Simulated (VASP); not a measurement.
# A VASP study of CsNaIBr (rev-vdW-DF2): structure first, properties next, part 2 of 6

Wanted: the relaxed cell of CsNaIBr and its properties. The cell is invented: it takes the structure of a Materials Project entry for CsI (space group 225 there), with some of its atoms replaced by other elements, volume scaled by an estimate. It may not be a known or stable phase.

VASP 6.6.1, plane waves and PAW; the level of theory is named at each step.

So far, gap on the k-mesh (eV): step 2 (rough relaxation of the start cell) 3.20. The relaxed cell has a = 4.875, c = 7.259 Å (conventional setting).

## 3. Relaxing cell and atoms (rev-vdW-DF2)

Level of this step: rev-vdW-DF2; plane waves and PAW (Cs_sv, I, Br, Na_pv); invented cell (VASP).

Properties are meant for the cell that this level of theory prefers, so cell and atoms are relaxed first (ISIF = 3) until forces and stress are small; EDIFFG sets the threshold.

INCAR reads:

```
SYSTEM = CsNaIBr
PREC = Accurate
ENCUT = 400
EDIFF = 1E-06
NELM = 100
ISMEAR = -1
SIGMA = 0.05
LREAL = .FALSE.
ALGO = Normal
GGA = MK
AGGAC = 0
LUSE_VDW = .TRUE.
PARAM1 = 0.1234
PARAM2 = 0.711357
ZAB_VDW = -1.8867
LASPH = .TRUE.
NBANDS = 21
LORBIT = 11
LWAVE = .FALSE.
LCHARG = .FALSE.
KPAR = 2
IBRION = 2
NSW = 60
ISIF = 3
EDIFFG = -0.01
```

POSCAR reads:

```
CsNaIBr
1.0
    4.8752190624      0.0000000000      0.0000000000
    0.0000000000      4.8752190624      0.0000000000
    0.0000000000      0.0000000000      7.2593543102
Cs I Br Na
1 1 1 1
Direct
    0.0000000000      0.0000000000      0.0000000000
    0.0000000000      0.0000000000      0.5000000000
    0.5000000000      0.5000000000      0.0000000000
    0.5000000000      0.5000000000      0.5000000000
```

KPOINTS reads:

```
Automatic mesh
0
Gamma
5 5 3
0 0 0
```

PAW data sets: Cs_sv, I, Br and Na_pv (PBE family, release 64).

Run with:

```
mpirun -np 2 vasp_std
```

Log:

```text
[banner, memory and clock lines left out]
running    2 mpi-ranks, on    1 nodes
 distrk:  each k-point on    1 cores,    2 groups
 distr:  one band on    1 cores,    1 groups

 POSCAR found type information on POSCAR CsI BrNa
 POSCAR found :  4 types and       4 ions
 [... a notice as in an earlier step ...]

 [... a notice as in an earlier step ...]

 LDA part: xc-table for (Slater+PW92), standard interpolation
 POSCAR, INCAR and KPOINTS ok, starting setup
 FFT: planning ... GRIDC
 FFT: planning ... GRID_SOFT
 FFT: planning ... GRID
 WAVECAR not read
 entering main loop
       N       E                     dE             d eps       ncg     rms          rms(c)
DAV:   1     0.211974251876E+03    0.21197E+03   -0.11013E+04   504   0.101E+03
DAV:   2     0.159152181010E+02   -0.19606E+03   -0.18911E+03   693   0.230E+02
DAV:   3    -0.355454949949E+01   -0.19470E+02   -0.19424E+02   599   0.798E+01
DAV:   4    -0.397715052825E+01   -0.42260E+00   -0.42231E+00   646   0.146E+01
DAV:   5    -0.398716874580E+01   -0.10018E-01   -0.10018E-01   660   0.203E+00    0.240E+00
DAV:   6    -0.357295978706E+01    0.41421E+00   -0.63865E-01   609   0.326E+00    0.144E+00
DAV:   7    -0.348580327352E+01    0.87157E-01   -0.31100E-01   697   0.233E+00    0.909E-01
DAV:   8    -0.347255856706E+01    0.13245E-01   -0.36174E-02   664   0.111E+00    0.187E-01
DAV:   9    -0.347108975850E+01    0.14688E-02   -0.52692E-03   679   0.352E-01    0.181E-01
DAV:  10    -0.347023394563E+01    0.85581E-03   -0.98308E-04   664   0.181E-01    0.317E-02
DAV:  11    -0.346990686126E+01    0.32708E-03   -0.87324E-04   687   0.162E-01    0.284E-02
DAV:  12    -0.346993632036E+01   -0.29459E-04   -0.18807E-04   599   0.587E-02    0.194E-02
DAV:  13    -0.346993582509E+01    0.49527E-06   -0.14285E-05   636   0.171E-02    0.154E-02
DAV:  14    -0.346993507489E+01    0.75020E-06   -0.14854E-06   408   0.633E-03
   1 F= -.34699351E+01 E0= -.34699351E+01  d E =-.346994E+01
 curvature:   0.00 expect dE= 0.000E+00 dE for cont linesearch  0.000E+00
 trial: gam= 0.00000 g(F)=  0.000E+00 g(S)=  0.527E-03 ort = 0.000E+00 (trialstep = 0.100E+01)
 search vector abs. value=  0.527E-03
 bond charge predicted
       N       E                     dE             d eps       ncg     rms          rms(c)
DAV:   1    -0.347141433619E+01   -0.14785E-02   -0.52503E-02   509   0.138E+00    0.155E-01
DAV:   2    -0.347072341448E+01    0.69092E-03   -0.99027E-04   579   0.208E-01    0.900E-02
DAV:   3    -0.347035108660E+01    0.37233E-03   -0.79022E-04   630   0.150E-01    0.178E-02
DAV:   4    -0.347035031307E+01    0.77354E-06   -0.33158E-05   592   0.315E-02    0.151E-02
DAV:   5    -0.347034883968E+01    0.14734E-05   -0.30215E-06   659   0.973E-03    0.371E-03
DAV:   6    -0.347034883004E+01    0.96343E-08   -0.75192E-07   392   0.587E-03
   2 F= -.34703488E+01 E0= -.34703488E+01  d E =-.413755E-03
[...]
3 F= -.34704597E+01 E0= -.34704597E+01  d E =-.524672E-03
 curvature:  -0.73 expect dE=-0.656E-04 dE for cont linesearch -0.495E-04
 ZBRENT: interpolating
 opt :   2.4264  next Energy=    -3.470543 (dE=-0.607E-03)
 bond charge predicted
       N       E                     dE             d eps       ncg     rms          rms(c)
DAV:   1    -0.347137132425E+01   -0.91143E-03   -0.40267E-02   514   0.121E+00    0.136E-01
DAV:   2    -0.347084430909E+01    0.52702E-03   -0.76555E-04   544   0.184E-01    0.791E-02
DAV:   3    -0.347055826475E+01    0.28604E-03   -0.60440E-04   615   0.131E-01    0.156E-02
DAV:   4    -0.347055693900E+01    0.13258E-05   -0.25049E-05   587   0.273E-02    0.133E-02
DAV:   5    -0.347055565624E+01    0.12828E-05   -0.22639E-06   571   0.859E-03    0.325E-03
DAV:   6    -0.347055559268E+01    0.63563E-07   -0.66144E-07   357   0.535E-03
   4 F= -.34705556E+01 E0= -.34705556E+01  d E =-.620518E-03
 curvature:  -1.22 expect dE=-0.306E-04 dE for cont linesearch -0.988E-06
 trial: gam= 0.08684 g(F)=  0.211E-64 g(S)=  0.251E-04 ort =-0.207E-04 (trialstep = 0.129E+01)
 search vector abs. value=  0.255E-04
 reached required accuracy - stopping structural energy minimisation
```

Run time: 3.3 min. Hardware: 2 MPI ranks of Intel Xeon Platinum 8259CL at 2.50GHz (Skylake/Cascade Lake), shared host; peak memory 1 GiB.

From OUTCAR (step 3):

```text
  LATTYP: Found a simple tetragonal cell.
 ALAT       =     4.8752190624
 C/A-ratio  =     1.4890314091

The static configuration has the point symmetry D_4h.

 Found     12 irreducible k-points:

   k-points           NKPTS =     12   k-points in BZ     NKDIM =     12   number of bands    NBANDS=     21

   dimension x,y,z NGX =    32 NGY =   32 NGZ =   48
   dimension x,y,z NGXF=    64 NGYF=   64 NGZF=   96

   ENCUT  =  400.0 eV  29.40 Ry    5.42 a.u.   7.95  7.95 11.84*2*pi/ulx,y,z

   NELECT =      30.0000    total number of electrons

 E-fermi :   0.2915

 k-point     1 :       0.0000    0.0000    0.0000
  band No.  band energies     occupation
    ...
     11      -1.1757      2.00000
     12      -1.1757      2.00000
     13      -0.8750      2.00000
     14      -0.8624      2.00000
     15      -0.8624      2.00000
     16       2.3564      0.00000
     17       4.2241      0.00000
     18       5.3131      0.00000
     19       5.9750      0.00000
     20       5.9750      0.00000
    ...

 k-point     2 :       0.2000    0.0000    0.0000
  band No.  band energies     occupation
    ...
     11      -1.5451      2.00000
     12      -1.2082      2.00000
     13      -1.1686      2.00000
     14      -1.0419      2.00000
     15      -0.8967      2.00000
     16       2.9904      0.00000
     17       4.7595      0.00000
     18       5.4182      0.00000
     19       5.7939      0.00000
     20       6.1549      0.00000
    ...

Total vdW correction in eV:      6.9494135

  Total        0.0260870      0.0260870      0.0268581      0.0000000      0.0000000      0.0000000
  in kB        0.2427424      0.2427424      0.2499181      0.0000000      0.0000000      0.0000000
  external PRESSURE =       0.2451343 kB  Pullay stress =       0.0000000 kB

  energy-cutoff  :      400.00
  volume of cell :      172.18
      direct lattice vectors                 reciprocal lattice vectors
     4.859941962  0.000000000 -0.000000000     0.205763774  0.000000000 -0.000000000
     0.000000000  4.859941962  0.000000000     0.000000000  0.205763774  0.000000000
     0.000000000  0.000000000  7.289983427     0.000000000  0.000000000  0.137174523

 POSITION                                       TOTAL-FORCE (eV/Angst)
 -----------------------------------------------------------------------------------
      0.00000      0.00000      0.00000         0.000000      0.000000      0.000000
      0.00000      0.00000      3.64499        -0.000000      0.000000      0.000000
      2.42997      2.42997     -0.00000        -0.000000      0.000000      0.000000
      2.42997      2.42997      3.64499         0.000000      0.000000      0.000000
 -----------------------------------------------------------------------------------
    total drift:                                0.000000     -0.000000     -0.000000

  FREE ENERGIE OF THE ION-ELECTRON SYSTEM (eV)
  ---------------------------------------------------
  free  energy   TOTEN  =        -3.4705555927 eV

  energy  without entropy=       -3.4705555926  energy(sigma->0) =       -3.47055559

Total vdW correction in eV:      6.9493939

 total charge
# of ion       s       p       d       tot
------------------------------------------
    1        1.841   4.693   0.043   6.578
    2        1.499   2.826   0.002   4.327
    3        1.618   3.279   0.002   4.899
    4        0.029   5.959   0.000   5.987
--------------------------------------------------
tot          4.987  16.757   0.047  21.791

[... 3 parts as in an earlier step ...]

[... 6 further parts left out ...]
```

Relaxation path:

| step | energy less that of the first step (eV) | largest force (eV/Å) | pressure (GPa) | volume (Å³) |
| --- | --- | --- | --- | --- |
| 1 | 0.0000 | 0.0000 | -0.02 | 172.54 |
| 2 | -0.0004 | 0.0000 | -0.01 | 172.39 |
| 3 | -0.0005 | 0.0000 | 0.03 | 172.05 |
| 4 | -0.0006 | 0.0000 | 0.02 | 172.18 |

| conventional cell, symmetrised | before | after | change |
| --- | --- | --- | --- |
| a (Å) | 4.875 | 4.860 | -0.3 % |
| b (Å) | 4.875 | 4.860 | -0.3 % |
| c (Å) | 7.259 | 7.290 | +0.4 % |
| volume (Å³/atom) | 43.13 | 43.05 | -0.2 % |

Final coordinates:

```cif
data_structure
_symmetry_space_group_name_H-M 'P 1'
_symmetry_Int_Tables_number 1
_cell_length_a 4.8599
_cell_length_b 4.8599
_cell_length_c 7.2900
_cell_angle_alpha 90.000
_cell_angle_beta 90.000
_cell_angle_gamma 90.000
_cell_volume 172.18
loop_
_atom_site_label
_atom_site_type_symbol
_atom_site_fract_x
_atom_site_fract_y
_atom_site_fract_z
_atom_site_occupancy
Cs1 Cs 0.00000 0.00000 0.00000 1
I2 I 0.00000 0.00000 0.50000 1
Br3 Br 0.50000 0.50000 0.00000 1
Na4 Na 0.50000 0.50000 0.50000 1
```

Numbers from this step:

| Property | Result |
| --- | --- |
| irreducible k-points | 12 |
| free energy (TOTEN) | -3.471 eV |
| Fermi energy | 0.2915 eV |
| pressure | 0.02451 GPa |
| valence top at k | 0.4, 0.4, 0 |
| SCF cycles over all ionic steps | 32 |
| gap on the k-mesh | 3.209 eV |
| least direct gap on the k-mesh | 3.219 eV |

It ends with forces that vanish by symmetry and a pressure of 0.02 GPa.

## 4. Density, ELF and potential (rev-vdW-DF2)

A single point on the relaxed cell gives a clean self-consistent state, with density, ELF and potential written out.

Changes to INCAR since step 3:

```diff
@@ -19,7 +19,5 @@
 LWAVE = .FALSE.
-LCHARG = .FALSE.
-KPAR = 2
-IBRION = 2
-NSW = 60
-ISIF = 3
-EDIFFG = -0.01
+LCHARG = .TRUE.
+ISIF = 2
+LELF = .TRUE.
+LVHAR = .TRUE.
```

POSCAR reads:

```
CsNaIBr
1.0
    4.8599419625      0.0000000000      0.0000000000
    0.0000000000      4.8599419625      0.0000000000
    0.0000000000      0.0000000000      7.2899834266
Cs I Br Na
1 1 1 1
Direct
    0.0000000000      0.0000000000      0.0000000000
    0.0000000000      0.0000000000      0.5000000000
    0.5000000000      0.5000000000      0.0000000000
    0.5000000000      0.5000000000      0.5000000000
```

KPOINTS is that of step 3.

Run with:

```
mpirun -np 2 vasp_std
```

Log:

```text
[banner, memory and clock lines left out]
running    2 mpi-ranks, on    1 nodes
 distrk:  each k-point on    2 cores,    1 groups
 distr:  one band on    1 cores,    2 groups

 POSCAR found type information on POSCAR CsI BrNa
 POSCAR found :  4 types and       4 ions
 [... a notice as in an earlier step ...]

 [... a notice as in an earlier step ...]

 LDA part: xc-table for (Slater+PW92), standard interpolation
|                                                                             |
|           W    W    AA    RRRRR   N    N  II  N    N   GGGG   !!!           |
|           W    W   A  A   R    R  NN   N  II  NN   N  G    G  !!!           |
|           W    W  A    A  R    R  N N  N  II  N N  N  G       !!!           |
|           W WW W  AAAAAA  RRRRR   N  N N  II  N  N N  G  GGG   !            |
|           WW  WW  A    A  R   R   N   NN  II  N   NN  G    G                |
|           W    W  A    A  R    R  N    N  II  N    N   GGGG   !!!           |
|                                                                             |
|     The number of bands has been changed from the values supplied in        |
|     The orbitals not found in the WAVECAR file will be initialized with     |
|     random numbers, which is usually adequate. For correlated               |
|     calculations, however, you should redo the groundstate calculation.     |
|     I found NBANDS = 21. Now, NBANDS = 22.                                  |
|                                                                             |

 POSCAR, INCAR and KPOINTS ok, starting setup
 FFT: planning ... GRIDC
 FFT: planning ... GRID_SOFT
 FFT: planning ... GRID
 WAVECAR not read
 entering main loop
       N       E                     dE             d eps       ncg     rms          rms(c)
DAV:   1     0.206799447749E+03    0.20680E+03   -0.11059E+04   536   0.954E+02
DAV:   2     0.153037544471E+02   -0.19150E+03   -0.18377E+03   724   0.219E+02
DAV:   3    -0.356429604200E+01   -0.18868E+02   -0.18811E+02   660   0.758E+01
DAV:   4    -0.397836983006E+01   -0.41407E+00   -0.41382E+00   678   0.136E+01
DAV:   5    -0.398879850733E+01   -0.10429E-01   -0.10428E-01   682   0.196E+00    0.241E+00
DAV:   6    -0.357445566082E+01    0.41434E+00   -0.61240E-01   642   0.312E+00    0.143E+00
DAV:   7    -0.348663758433E+01    0.87818E-01   -0.30455E-01   714   0.222E+00    0.898E-01
DAV:   8    -0.347317287849E+01    0.13465E-01   -0.35389E-02   670   0.107E+00    0.172E-01
DAV:   9    -0.347158305045E+01    0.15898E-02   -0.53942E-03   738   0.348E-01    0.179E-01
DAV:  10    -0.347078923190E+01    0.79382E-03   -0.89102E-04   674   0.163E-01    0.331E-02
DAV:  11    -0.347041330224E+01    0.37593E-03   -0.84719E-04   696   0.161E-01    0.282E-02
DAV:  12    -0.347044627063E+01   -0.32968E-04   -0.23028E-04   600   0.609E-02    0.214E-02
DAV:  13    -0.347044516357E+01    0.11071E-05   -0.14871E-05   670   0.173E-02    0.172E-02
DAV:  14    -0.347044446258E+01    0.70099E-06   -0.18370E-06   488   0.669E-03
   1 F= -.34704445E+01 E0= -.34704445E+01  d E =-.279446E-10
```

It took 42 s on 2 MPI ranks; peak memory 0.68 GiB.

From OUTCAR (step 4):

```text
  LATTYP: Found a simple tetragonal cell.
 ALAT       =     4.8599419625
 C/A-ratio  =     1.5000145028

The static configuration has the point symmetry D_4h.

 Found     12 irreducible k-points:

   k-points           NKPTS =     12   k-points in BZ     NKDIM =     12   number of bands    NBANDS=     22

   ENCUT  =  400.0 eV  29.40 Ry    5.42 a.u.   7.93  7.93 11.89*2*pi/ulx,y,z

   NELECT =      30.0000    total number of electrons

 E-fermi :   0.3628

 k-point     1 :       0.0000    0.0000    0.0000
  band No.  band energies     occupation
    ...
     11      -1.1751      2.00000
     12      -1.1751      2.00000
     13      -0.8746      2.00000
     14      -0.8626      2.00000
     15      -0.8626      2.00000
     16       2.3565      0.00000
     17       4.2241      0.00000
     18       5.3132      0.00000
     19       5.9749      0.00000
     20       5.9749      0.00000
    ...

 k-point     2 :       0.2000    0.0000    0.0000
  band No.  band energies     occupation
    ...
     11      -1.5452      2.00000
     12      -1.2084      2.00000
     13      -1.1683      2.00000
     14      -1.0419      2.00000
     15      -0.8962      2.00000
     16       2.9905      0.00000
     17       4.7595      0.00000
     18       5.4183      0.00000
     19       5.7941      0.00000
     20       6.1549      0.00000
    ...

Total vdW correction in eV:      6.9493579

  Total        0.0159255      0.0159255      0.0206857      0.0000000      0.0000000      0.0000000
  in kB        0.1481889      0.1481889      0.1924826      0.0000000      0.0000000      0.0000000
  external PRESSURE =       0.1629535 kB  Pullay stress =       0.0000000 kB

  energy-cutoff  :      400.00
  volume of cell :      172.18
      direct lattice vectors                 reciprocal lattice vectors
     4.859941962  0.000000000  0.000000000     0.205763774  0.000000000  0.000000000
     0.000000000  4.859941962  0.000000000     0.000000000  0.205763774  0.000000000
     0.000000000  0.000000000  7.289983427     0.000000000  0.000000000  0.137174523

 POSITION                                       TOTAL-FORCE (eV/Angst)
 -----------------------------------------------------------------------------------
      0.00000      0.00000      0.00000         0.000000      0.000000      0.000000
      0.00000      0.00000      3.64499         0.000000      0.000000      0.000000
      2.42997      2.42997      0.00000         0.000000      0.000000      0.000000
      2.42997      2.42997      3.64499         0.000000      0.000000      0.000000
 -----------------------------------------------------------------------------------
    total drift:                                0.000000     -0.000000     -0.000000

  FREE ENERGIE OF THE ION-ELECTRON SYSTEM (eV)
  ---------------------------------------------------
  free  energy   TOTEN  =        -3.4704444626 eV

  energy  without entropy=       -3.4704444625  energy(sigma->0) =       -3.47044446

Total vdW correction in eV:      6.9494325

[... 5 parts as in an earlier step ...]

[... 5 further parts left out ...]
```

Numbers from this step:

```yaml
scf_cycles: 14
bands: 22
free_energy_toten: -3.470 eV
fermi_energy: 0.3628 eV
pressure: 0.01630 GPa
gap_on_the_k_mesh: 3.208 eV
```

Valence electrons inside each PAW sphere by angular momentum. Sphere charges, by row:

| atom | s (e) | p (e) | d (e) | tot (e) |
| --- | --- | --- | --- | --- |
| Cs1 | 1.841 | 4.693 | 0.043 | 6.578 |
| I2 | 1.499 | 2.826 | 0.002 | 4.327 |
| Br3 | 1.618 | 3.279 | 0.002 | 4.899 |
| Na4 | 0.029 | 5.959 | 0 | 5.987 |

ELF in the ac plane at fractional y = 0.000, with atoms of Cs and I within 0.2 Å of it. It is the smooth field of the valence electrons, not physical close to the nuclei.

Values, 21 rows by 14 columns, each cell a mean:
```
0.50 0.77 0.89 0.84 0.48 0.07 0.01 0.01 0.02 0.20 0.69 0.88 0.87 0.64
0.84 0.88 0.89 0.76 0.35 0.05 0.01 0.01 0.01 0.13 0.57 0.84 0.90 0.86
0.88 0.86 0.77 0.55 0.17 0.02 0.01 0.01 0.01 0.06 0.34 0.67 0.82 0.87
0.59 0.53 0.37 0.17 0.04 0.01 0.00 0.00 0.01 0.02 0.09 0.26 0.45 0.57
0.11 0.09 0.06 0.03 0.02 0.01 0.00 0.00 0.01 0.01 0.02 0.04 0.07 0.10
0.36 0.34 0.28 0.21 0.12 0.04 0.01 0.01 0.02 0.07 0.16 0.24 0.31 0.35
0.80 0.78 0.72 0.60 0.41 0.15 0.03 0.01 0.06 0.26 0.51 0.66 0.75 0.79
0.89 0.88 0.86 0.79 0.63 0.30 0.06 0.03 0.13 0.47 0.72 0.82 0.87 0.89
0.82 0.86 0.88 0.84 0.73 0.41 0.09 0.04 0.19 0.59 0.79 0.86 0.87 0.84
0.58 0.75 0.86 0.86 0.77 0.47 0.11 0.04 0.23 0.64 0.82 0.87 0.83 0.67
0.50 0.72 0.85 0.86 0.77 0.48 0.11 0.04 0.23 0.65 0.83 0.87 0.81 0.61
0.73 0.82 0.87 0.85 0.75 0.44 0.10 0.04 0.21 0.62 0.81 0.87 0.86 0.78
0.88 0.88 0.87 0.82 0.69 0.36 0.08 0.03 0.16 0.53 0.76 0.85 0.88 0.88
0.87 0.85 0.81 0.71 0.52 0.22 0.04 0.02 0.09 0.36 0.62 0.76 0.83 0.86
0.59 0.56 0.49 0.38 0.23 0.08 0.02 0.01 0.03 0.14 0.30 0.43 0.52 0.58
0.14 0.13 0.10 0.07 0.04 0.02 0.01 0.00 0.01 0.02 0.05 0.08 0.11 0.14
0.31 0.26 0.16 0.07 0.02 0.01 0.00 0.00 0.00 0.01 0.03 0.10 0.20 0.29
0.83 0.78 0.65 0.39 0.10 0.01 0.01 0.00 0.01 0.03 0.21 0.52 0.73 0.81
0.88 0.89 0.86 0.70 0.28 0.03 0.01 0.01 0.01 0.10 0.49 0.79 0.88 0.89
0.68 0.83 0.90 0.81 0.44 0.06 0.01 0.01 0.02 0.17 0.65 0.87 0.89 0.76
0.29 0.69 0.89 0.85 0.51 0.08 0.01 0.01 0.02 0.22 0.71 0.89 0.84 0.50
```
Columns run along a (4.9 Å), rows up along c (7.3 Å). Atoms in or near the plane, at fractional coordinates: Cs at (0.00, 0.00), I at (0.00, 0.50).

Valence density in the ac plane at fractional y = 0.000, with atoms of Cs and I within 0.2 Å of it. It is the smooth field of the valence electrons, not physical close to the nuclei.

Ten even steps from '0' (-0.9 e/Å³) to '9' (1.1 e/Å³), each cell a mean:
```
38965444445896
99854444445699
87654444444568
55544444444455
44444444444444
54444444444445
55544444444555
77654444445567
77765444445677
36765444445774
25765444445773
57765444445676
77654444445677
66554444444556
55444444444455
44444444444444
55444444444445
76544444444556
99754444445689
69964444445798
07975444445893
```
Columns run along a (4.9 Å), rows up along c (7.3 Å). Atoms in or near the plane, at fractional coordinates: Cs at (0.00, 0.00), I at (0.00, 0.50).

Electrostatic potential energy in the ac plane at fractional y = 0.000, with atoms of Cs and I within 0.2 Å of it. With pseudopotentials it is smooth inside the atoms' cores, unlike the true potential.

Ten even steps from '0' (-77 eV) to '9' (5 eV), each cell a mean:
```
56789999999765
66789999999876
78899999999987
99999999999999
99999999999999
99999999999999
99999999999999
67999999999987
02699999999841
00389999999710
00389999999610
01589999999730
35899999999974
89999999999998
99999999999999
99999999999999
99999999999999
88999999999988
67899999999877
56789999999866
55689999999765
```
Columns run along a (4.9 Å; values clipped at the 3rd and 97th percentile), rows up along c (7.3 Å). Atoms in or near the plane, at fractional coordinates: Cs at (0.00, 0.00), I at (0.00, 0.50).

In this run the pressure is 0.02 GPa, small enough to go on.

[end of part 2 of 6]

[Lines on the potential files, build, host, timing and source positions are cut from VASP's logs without a mark.]

[Logs are printed without paths, hosts, clocks, repeated set-up lines and the standing remarks that a program may print on its own settings, such as how far it seeks lower states.]

[Hosts, paths, dates, database ids (printed as entryN), source tags and the programs' standing remarks are cut or masked in the printed files.]

[A measured line is paired with the nearest computed mode of its activity, which favours agreement.]

[In band tables of VASP the shares of atoms and orbitals are scaled to a sum of 1 inside the atoms' spheres.]
